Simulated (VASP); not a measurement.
# CsH (NiAs type (invented)) (P6_3/mmc) in VASP: single point with PBEsol

Aim: the single point of CsH (NiAs type (invented)) with PBEsol.

Program: VASP 6.6.1. These are calculated values, not measurements. Logs are shortened: lines on timing, memory, paths and dates and some standing lists are left out, and cuts for length are marked.

### 1 The cell of the first run

It takes space group P6_3/mmc (No. 194, hexagonal). Conventional cell: a = 4.284 Å, b = 4.284 Å, c = 7.686 Å, α = 90.00°, β = 90.00°, γ = 120.00°. Within 4.1 Å of Cs (site symmetry -3m) lie 6 H at 3.13 Å and 2 Cs at 3.84 Å. Within 4.1 Å of H (site symmetry -6m2) lie 6 Cs at 3.13 Å.

### 2 Single point, PBEsol

The input, INCAR:

```
SYSTEM = CsH
PREC     = Accurate       ! precision mode
ENCUT    = 520            ! plane-wave cutoff, eV
EDIFF    = 1E-6           ! SCF threshold, eV
ISMEAR   = 0              ! smearing method
SIGMA    = 0.01           ! smearing width, eV
LREAL    = .False.        ! projectors in reciprocal space
LASPH    = .True.         ! aspherical terms in the spheres
NELM     = 100            ! most SCF steps
ALGO     = Normal         ! electronic algorithm
ISIF     = 2              ! what is computed and relaxed
LWAVE    = .False.        ! write WAVECAR
LCHARG   = .False.        ! write CHGCAR
GGA      = PS             ! functional
NBANDS   = 18             ! bands
```

The input, KPOINTS:

```
Automatic mesh
0
Gamma
  9 9 4
  0 0 0
```

The input, POSCAR:

```
CsH
1.0
    4.2836901746      0.0000000000      0.0000000000
   -2.1418450873      3.7097845132      0.0000000000
    0.0000000000      0.0000000000      7.6857728450
Cs H
2 2
Direct
    0.0000000000      0.0000000000      0.0000000000
    0.0000000000      0.0000000000      0.5000000000
    0.3333333333      0.6666666667      0.2500000000
    0.6666666667      0.3333333333      0.7500000000
```

Potentials or basis: VASP PAW PBE potentials, release 64 (Cs_sv, H).

Started as:

```sh
$ cat potpaw_PBE.64/Cs_sv/POTCAR potpaw_PBE.64/H/POTCAR > POTCAR
$ mpirun -np 1 vasp_std > vasp.out
```

OUTCAR:

```text
SYSTEM = CsH
   PREC = Accurate
   ENCUT = 520
   EDIFF = 1E-6
   ISMEAR = 0
   LREAL = .False.
   LASPH = .True.
   NELM = 100
   ISIF = 2
   GGA = PS

 ion  position               nearest neighbor table
   1  0.000  0.000  0.000-
   2  0.000  0.000  0.500-
   3  0.333  0.667  0.250-
   4  0.667  0.333  0.750-

  LATTYP: Found a hexagonal cell.
 ALAT       =     4.2836901746
 C/A-ratio  =     1.7941943819

  Lattice vectors:

 A1 = (   4.2836901746,   0.0000000000,   0.0000000000)
 A2 = (  -2.1418450873,   3.7097845132,   0.0000000000)
 A3 = (   0.0000000000,   0.0000000000,   7.6857728450)

Analysis of symmetry for initial positions (statically):
=====================================================================
 Subroutine PRICEL returns:
 Original cell was already a primitive cell.

 Routine SETGRP: Setting up the symmetry group for a
 hexagonal supercell.

 Subroutine GETGRP returns: Found 24 space group operations
 (whereof 12 operations were pure point group operations)
 out of a pool of 24 trial point group operations.

The static configuration has the point symmetry D_3d.
 The point group associated with its full space group is D_6h.

Analysis of symmetry for dynamics (positions and initial velocities):
=====================================================================
 Subroutine PRICEL returns:
 Original cell was already a primitive cell.

 Routine SETGRP: Setting up the symmetry group for a
 hexagonal supercell.

 Subroutine GETGRP returns: Found 24 space group operations
 (whereof 12 operations were pure point group operations)
 out of a pool of 24 trial point group operations.

The dynamic configuration has the point symmetry D_3d.
 The point group associated with its full space group is D_6h.

 Subroutine INISYM returns: Found 24 space group operations
 (whereof 12 operations are pure point group operations),
 and found     1 'primitive' translations

----------------------------------------------------------------------------------------

                                     Primitive cell

  volume of cell :     122.1390

  direct lattice vectors                    reciprocal lattice vectors
     4.283690175  0.000000000  0.000000000     0.233443587  0.134778718  0.000000000
    -2.141845087  3.709784513  0.000000000     0.000000000  0.269557436  0.000000000
     0.000000000  0.000000000  7.685772845     0.000000000  0.000000000  0.130110533

  length of vectors
     4.283690175  4.283690175  7.685772845     0.269557436  0.269557436  0.130110533

  position of ions in fractional coordinates (direct lattice)
     0.000000000  0.000000000  0.000000000
     0.000000000  0.000000000  0.500000000
     0.333333333  0.666666667  0.250000000
     0.666666667  0.333333333  0.750000000

  ion indices of the primitive-cell ions
   primitive index   ion index
                 1           1
                 2           2
                 3           3
                 4           4

----------------------------------------------------------------------------------------

 KPOINTS: Automatic mesh

Automatic generation of k-mesh.
 Grid dimensions read from file:
 generate k-points for:    9    9    4

 Generating k-lattice:

  Cartesian coordinates                     Fractional coordinates (reciprocal lattice)
     0.025938176  0.014975413  0.000000000     0.111111111  0.000000000  0.000000000
     0.000000000  0.029950826  0.000000000     0.000000000  0.111111111  0.000000000
     0.000000000  0.000000000  0.032527633     0.000000000  0.000000000  0.250000000

  Length of vectors
     0.029950826  0.029950826  0.032527633

  Shift w.r.t. Gamma in fractional coordinates (k-lattice)
     0.000000000  0.000000000  0.000000000

 Subroutine IBZKPT returns following result:
 ===========================================

 Found     36 irreducible k-points:

 Following reciprocal coordinates:
            Coordinates               Weight
  0.000000  0.000000  0.000000      1.000000
  0.111111 -0.000000  0.000000      6.000000
  0.222222 -0.000000  0.000000      6.000000
  0.333333 -0.000000  0.000000      6.000000
  0.444444 -0.000000  0.000000      6.000000
  0.111111  0.111111  0.000000      6.000000
[... 16 lines left out ...]
  0.333333  0.222222  0.250000     24.000000
  0.333333  0.333333  0.250000      4.000000
 [... further k-points ...]
   k-points           NKPTS =     36   k-points in BZ     NKDIM =     36   number of bands    NBANDS=     18
   number of dos      NEDOS =    301   number of ions     NIONS =      4
   total plane-waves  NPLWV =  61440
   dimension x,y,z NGX =    32 NGY =   32 NGZ =   60
   dimension x,y,z NGXF=    64 NGYF=   64 NGZF=  120
   ions per type =               2   2
   NGX,Y,Z   is equivalent  to a cutoff of  12.42, 12.42, 12.98 a.u.
   NGXF,Y,Z  is equivalent  to a cutoff of  24.84, 24.84, 25.96 a.u.
 SYSTEM =  CsH
   PREC   = accura    normal or accurate (medium, high low for compatibility)
   ISTART =      0    job   : 0-new  1-cont  2-samecut
   ICHARG =      2    charge: 1-file 2-atom 10-const
   ISPIN  =      1    spin polarized calculation?
   LNONCOLLINEAR =      F non collinear calculations
   LSORBIT =      F    spin-orbit coupling
   LASPH  =      T    aspherical Exc in radial PAW
   ENCUT  =  520.0 eV  38.22 Ry    6.18 a.u.   7.96  7.96 14.29*2*pi/ulx,y,z
   NELM   =    100;   NELMIN=  2; NELMDL= -5     # of ELM steps
   EDIFF  = 0.1E-05   stopping-criterion for ELM
   LREAL  =      F    real-space projection
   EDIFFG = 0.1E-04   stopping-criterion for IOM
   NSW    =      0    number of steps for IOM
   IBRION =     -1    ionic relax: 0-MD 1-quasi-New 2-CG
   NFREE  =      0    steps in history (QN), initial steepest desc. (CG)
   ISIF   =      2    stress and relaxation
   ISYM   =      2    0-nonsym 1-usesym 2-fastsym
   POTIM  = 0.5000    time-step for ionic-motion
   TEBEG  =    0.0;   TEEND  =   0.0 temperature during run
   PSTRESS=    0.0 pullay stress
   NELECT =      20.0000    total number of electrons
   NUPDOWN=      -1.0000    fix difference up-down
   EMIN   =  10.00;   EMAX   =-10.00  energy-range for DOS
   EFERMI =   0.00;   METHOD = LEGACY
   ISMEAR =     0;   SIGMA  =   0.01  broadening in eV -4-tet -1-fermi 0-gaus
   EFERMI_NEDOS =   21; number of points for ismear=-14 and -15
   IALGO  =     38    algorithm
   IMIX   =      4    mixing-type and parameters
     AMIX     =   0.40;   BMIX     =  1.00
     AMIX_MAG =   1.60;   BMIX_MAG =  1.00
  volume/ion in A,a.u.               =      30.53       206.06
  Fermi-wavevector in a.u.,A,eV,Ry     =   0.895640  1.692514 10.914195  0.802171
  Thomas-Fermi vector in A             =   2.017997
   LORBIT       =      0    0 simple, 1 ext, 2 COOP (PROOUT), +10 PAW based schemes
   GGA     = PS    functional components
   LHFCALC =     F    Hartree Fock is set to
   AEXX    =    0.0000 exact exchange contribution
   IVDW    =     0    specifies the selected vdW correction
   LEPSILON=     F    determine dielectric tensor
   LRPA    =     F    only Hartree local field effects (RPA)
 non-spin polarized calculation
 Gauss-broadening in eV      SIGMA  =   0.01
  energy-cutoff  :      520.00
  volume of cell :      122.14
 maximum number of plane-waves:      3342
 NGX is ok and might be reduce to    32
   NGX = 15   NGY = 15   NGZ = 29

 number of electron      20.0000001 magnetization

 Free energy of the ion-electron system (eV)
  ---------------------------------------------------
  ext. energy  EPLUGINS =         0.00000000
  ---------------------------------------------------
  free energy    TOTEN  =        -9.06902922 eV

  energy without entropy =       -9.06902922  energy(sigma->0) =       -9.06902922

 E-fermi :   0.3728     XC(G=0):  -7.6276

 val. band max:        0.2685394561   @ k =   0.4444  -0.0000   0.0000
 cond. band min:       2.4048289097   @ k =   0.4444  -0.0000   0.0000
 fundamental gap:      2.1362894536
 Fermi energy:         0.3728352827

 k-point     1 :       0.0000    0.0000    0.0000
  band No.  band energies     occupation
      1     -21.2922      2.00000
      2     -21.1446      2.00000
      3      -8.8696      2.00000
      4      -7.6685      2.00000
      5      -7.6685      2.00000
      6      -7.5151      2.00000
[... 10 lines left out ...]
     17       6.3319      0.00000
     18       6.3363      0.00000

 k-point     2 :       0.1111   -0.0000    0.0000
  band No.  band energies     occupation
      1     -21.2812      2.00000
      2     -21.1345      2.00000
      3      -8.8397      2.00000
      4      -7.8044      2.00000
      5      -7.6945      2.00000
      6      -7.6243      2.00000
[... 10 lines left out ...]
     17       6.1474      0.00000
     18       6.4100      0.00000

 k-point     3 :       0.2222   -0.0000    0.0000
  band No.  band energies     occupation
      1     -21.2530      2.00000
      2     -21.1086      2.00000
      3      -8.7620      2.00000
      4      -8.1199      2.00000
      5      -7.8858      2.00000
      6      -7.7591      2.00000
[... 10 lines left out ...]
     17       6.1551      0.00000
     18       7.0247      0.00000

 k-point     4 :       0.3333   -0.0000    0.0000
  band No.  band energies     occupation
      1     -21.2206      2.00000
      2     -21.0788      2.00000
      3      -8.6708      2.00000
      4      -8.4399      2.00000
      5      -8.1610      2.00000
      6      -7.8303      2.00000
[... 10 lines left out ...]
     17       7.1488      0.00000
     18       7.1979      0.00000

 k-point     5 :       0.4444   -0.0000    0.0000
  band No.  band energies     occupation
      1     -21.1992      2.00000
      2     -21.0592      2.00000
      3      -8.6482      2.00000
      4      -8.5929      2.00000
      5      -8.3302      2.00000
      6      -7.8756      2.00000
[... 10 lines left out ...]
     17       7.3228      0.00000
     18       8.3082      0.00000

 k-point     6 :       0.1111    0.1111    0.0000
  band No.  band energies     occupation
      1     -21.2616      2.00000
      2     -21.1165      2.00000
      3      -8.7857      2.00000
      4      -8.0167      2.00000
      5      -7.7991      2.00000
      6      -7.7528      2.00000
[... 10 lines left out ...]
     17       6.3954      0.00000
     18       6.7358      0.00000

 k-point     7 :       0.2222    0.1111    0.0000
  band No.  band energies     occupation
      1     -21.2313      2.00000
      2     -21.0886      2.00000
      3      -8.7005      2.00000
      4      -8.3051      2.00000
      5      -8.0439      2.00000
      6      -7.8498      2.00000
[... 10 lines left out ...]
     17       6.7308      0.00000
     18       7.4154      0.00000

 k-point     8 :       0.3333    0.1111    0.0000
  band No.  band energies     occupation
      1     -21.2043      2.00000
      2     -21.0638      2.00000
      3      -8.6254      2.00000
      4      -8.5338      2.00000
      5      -8.2459      2.00000
      6      -7.9337      2.00000
[... 10 lines left out ...]
     17       6.9871      0.00000
     18       7.3229      0.00000
[... 229 lines left out ...]
     17       6.6517      0.00000
     18       7.2274      0.00000

 k-point    20 :       0.3333    0.1111    0.2500
  band No.  band energies     occupation
      1     -21.1842      2.00000
      2     -21.0849      2.00000
      3      -8.5034      2.00000
      4      -8.4499      2.00000
      5      -8.2884      2.00000
      6      -7.9074      2.00000
[... 10 lines left out ...]
     17       6.6220      0.00000
     18       7.1232      0.00000

 k-point    21 :       0.4444    0.1111    0.2500
  band No.  band energies     occupation
      1     -21.1736      2.00000
      2     -21.0749      2.00000
      3      -8.5858      2.00000
      4      -8.4199      2.00000
      5      -8.3705      2.00000
      6      -7.9395      2.00000
[... 10 lines left out ...]
     17       6.9450      0.00000
     18       7.1797      0.00000

 k-point    22 :       0.2222    0.2222    0.2500
  band No.  band energies     occupation
      1     -21.1862      2.00000
      2     -21.0868      2.00000
      3      -8.4615      2.00000
      4      -8.4134      2.00000
      5      -8.2121      2.00000
      6      -7.9844      2.00000
[... 10 lines left out ...]
     17       6.8806      0.00000
     18       7.4862      0.00000

 k-point    23 :       0.3333    0.2222    0.2500
  band No.  band energies     occupation
      1     -21.1700      2.00000
      2     -21.0715      2.00000
      3      -8.4787      2.00000
      4      -8.4121      2.00000
      5      -8.2757      2.00000
      6      -8.1142      2.00000
[... 10 lines left out ...]
     17       6.6604      0.00000
     18       7.5241      0.00000

 k-point    24 :       0.3333    0.3333    0.2500
  band No.  band energies     occupation
      1     -21.1643      2.00000
      2     -21.0662      2.00000
      3      -8.3966      2.00000
      4      -8.3356      2.00000
      5      -8.3356      2.00000
      6      -8.1495      2.00000
[... 10 lines left out ...]
     17       6.4767      0.00000
     18       7.9343      0.00000

 [... further k-points ...]
[... 5 lines left out ...]
  --------------------------------------------------------------------------------------
  -------------------------------------------------------------------------------------
  Total        0.0158188      0.0158188      0.0356898      0.0000000      0.0000000      0.0000000
  in kB        0.2075059      0.2075059      0.4681667      0.0000000      0.0000000      0.0000000
  external PRESSURE =       0.2943928 kB  Pullay stress =       0.0000000 kB

 VOLUME and BASIS-vectors are now :
 -----------------------------------------------------------------------------
  energy-cutoff  :      520.00
  volume of cell :      122.14
      direct lattice vectors                 reciprocal lattice vectors
     4.283690175  0.000000000  0.000000000     0.233443587  0.134778718  0.000000000
    -2.141845087  3.709784513  0.000000000     0.000000000  0.269557436  0.000000000
     0.000000000  0.000000000  7.685772845     0.000000000  0.000000000  0.130110533

 POSITION                                       TOTAL-FORCE (eV/Angst)
 -----------------------------------------------------------------------------------
      0.00000      0.00000      0.00000        -0.000000     -0.000000     -0.000000
      0.00000      0.00000      3.84289        -0.000000     -0.000000     -0.000000
     -0.00000      2.47319      1.92144        -0.000000      0.000000      0.000000
      2.14185      1.23659      5.76433         0.000000     -0.000000      0.000000
 -----------------------------------------------------------------------------------
    total drift:                                0.000000     -0.000000      0.000000

  FREE ENERGIE OF THE ION-ELECTRON SYSTEM (eV)
  ---------------------------------------------------
  free  energy   TOTEN  =        -9.0690292235 eV

  energy  without entropy=       -9.0690292235  energy(sigma->0) =       -9.06902922
```

Wall time 47 s (1 thread of Intel Xeon Platinum 8488C (Sapphire Rapids), shared host); peak memory 0.26 GiB.

What came out:

```
Free energy            : -9.0690 eV
Pressure               : 0.0 GPa
Band gap on the k mesh : 2.14 eV, direct
```

Caveat: the PAW data sets were made with another functional, which shifts forces and pressure a little; spin-orbit coupling is left out, which moves the levels of the heavy elements. PBEsol gaps usually lie below the measured ones, often by a third to a half.
